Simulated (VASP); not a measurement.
**Mg3MoS2 (an interface model): relaxation of the atoms with PBEsol**

Crystal: Mg3MoS2 (an interface model).

```
Mg S Mo
1.0
     3.14055    0.00000    0.00000
    -1.57028    2.71980    0.00000
     0.00000    0.00000   25.47277
Mg S Mo
3 2 1
Direct
  0.66667 0.33333 0.27480
  0.33333 0.66667 0.37536
  0.66667 0.33333 0.47441
  0.66667 0.33333 0.57591
  0.66667 0.33333 0.69932
  0.00000 0.00000 0.63812
```

The cell was built by a generator and needn't be a form met in nature.

```yaml
Program: VASP 6.6.1
Task: relaxation of the atoms
Functional: PBEsol
Potentials_or_basis: VASP PAW PBE potentials, release 64 (Mg, S, Mo_sv)
Cutoff: 520 eV
k_mesh: 12 × 12 × 1
Occupations: methfessel-paxton, width 0.1 eV
Spin: no spin polarisation
Dipole_correction: yes
Atoms_held_fixed_from_0: "[0]"
Further_INCAR_settings: ALGO = Fast; EDIFF = 1e-07; IBRION = 2; EDIFFG = -0.02; NSW = 80
```

```
Energy gained by relaxing : 0.1 meV/atom
Ionic steps               : 7
Band gap on the k mesh    : none (metal or under the smearing width)
```

The path:
```csv
step,energy change (eV),largest force (eV/Å),pressure (GPa)
1,0.0000,0.0653,0.27
2,-0.0002,0.0485,0.30
3,-0.0002,0.0586,0.30
4,-0.0004,0.0264,0.32
5,-0.0004,0.0458,0.33
6,-0.0006,0.0203,0.30
7,-0.0006,0.0188,0.28
```

Final structure:
```
Mg S Mo
1.0
     3.14055    0.00000    0.00000
    -1.57028    2.71980    0.00000
     0.00000    0.00000   25.47277
Mg S Mo
3 2 1
Direct
  0.66667 0.33333 0.27480
  0.33333 0.66667 0.37520
  0.66667 0.33333 0.47383
  0.66667 0.33333 0.57613
  0.66667 0.33333 0.69946
  0.00000 0.00000 0.63824
```

Levels at points of the mesh, in eV from the Fermi level:
```
           k point  band 12  band 13  band 14  band 15  band 16  band 17  band 18  band 19  band 20
(0.00, 0.00, 0.00)    -4.19    -3.07    -3.07    -2.58    -1.83     0.15     1.08     1.08     1.49
(0.50, 0.00, 0.00)    -2.59    -2.44    -1.80    -1.64    -0.79     0.08     0.82     1.04     1.51
```

Wall time 6.8 min on 1 thread of AMD EPYC 9R45 96-Core Processor (Zen 5), with other jobs on the host, peak memory 0.36 GiB.

Caveat: the PAW data sets were made with another functional, which shifts forces and pressure a little.
